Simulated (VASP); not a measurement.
Consider the following.

```
CELL_PARAMETERS angstrom
      0.00000     3.02824     3.02824
      3.02824     0.00000     3.02824
      3.02824     3.02824     0.00000
ATOMIC_POSITIONS crystal
  Sn 0.00000 0.00000 0.00000
  Sn 0.25000 0.25000 0.25000
```

Computed with PBE GGA, VASP's PBE PAW potentials (set 64) (plane waves; VASP). Numerical set-up: 480 eV cut-off, 10×10×10 Γ-centred mesh, first-order Methfessel-Paxton smearing of 0.10 eV, potentials Sn_d.

Problem. What does the run give for the energy per atom (σ→0), pressure?

Solution. 
```
Item                            Value
---------------------  --------------
energy per atom (σ→0)  -3.414 eV/atom
pressure                    20.03 GPa
```

For the energy, only differences to runs with the same potentials and settings are physical; the pressure has a meaning by itself.

The crystal is Sn in the diamond structure, grey tin, which is stable below 13 °C at ambient pressure. It was relaxed first under an external pressure of 20 GPa, where real tin takes denser structures, so this compressed cell is hypothetical.
